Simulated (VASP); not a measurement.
Consider the following.

```
CELL_PARAMETERS angstrom
      0.00000     2.00204     2.00204
      2.00204     0.00000     2.00204
      2.00204     2.00204     0.00000
ATOMIC_POSITIONS crystal
  Li 0.00000 0.00000 0.00000
  F  0.50000 0.50000 0.50000
```

The numbers are results of PBEsol GGA, VASP's PBE PAW potentials (set 64) (plane waves; VASP), not measurements. Numerical set-up: 600 eV cut-off, 14×14×14 Γ-centred mesh, Gaussian smearing of 0.050 eV, potentials Li_sv F.

Each row applies one change to this cell, which was relaxed at other settings and keeps the small stress of the first row; at a fixed cut-off the stress holds a Pulay part, so it need not integrate to ΔE exactly. Stress is in GPa, positive when the cell is compressed; gaps are those on the k-mesh, and 0.00 means metallic.

```csv
change,ΔE (meV/atom),σxx,σyy,σzz,"largest shear component, with its sign (GPa)",gap (eV)
none,0.0,-0.34,-0.34,-0.34,0.00,9.08
shear strain γ_xy = +0.5 %,0.0,-0.34,-0.34,-0.34,-0.31,9.06
shear strain γ_xy = -0.5 %,0.0,-0.34,-0.34,-0.34,0.31,9.06
shear strain γ_xy = +1.0 %,0.1,-0.33,-0.33,-0.34,-0.62,9.05
shear strain γ_xy = -1.0 %,0.1,-0.33,-0.33,-0.34,0.62,9.05
shear strain γ_xy = +1.5 %,0.3,-0.32,-0.32,-0.35,-0.93,9.03
shear strain γ_xy = -1.5 %,0.3,-0.32,-0.32,-0.35,0.93,9.03
shear strain γ_xy = +2.0 %,0.6,-0.31,-0.31,-0.35,-1.24,9.02
shear strain γ_xy = -2.0 %,0.6,-0.31,-0.31,-0.35,1.24,9.02
shear strain γ_xy = +2.5 %,1.0,-0.30,-0.30,-0.36,-1.55,9.00
shear strain γ_xy = -2.5 %,1.0,-0.30,-0.30,-0.36,1.55,9.00
shear strain γ_xy = +3.0 %,1.4,-0.28,-0.28,-0.38,-1.86,8.99
shear strain γ_xy = -3.0 %,1.4,-0.28,-0.28,-0.38,1.86,8.99
```

Failed runs are left out, and for metals the shear rows, which the mesh's noise covers.

The compound is LiF in the rock salt structure.
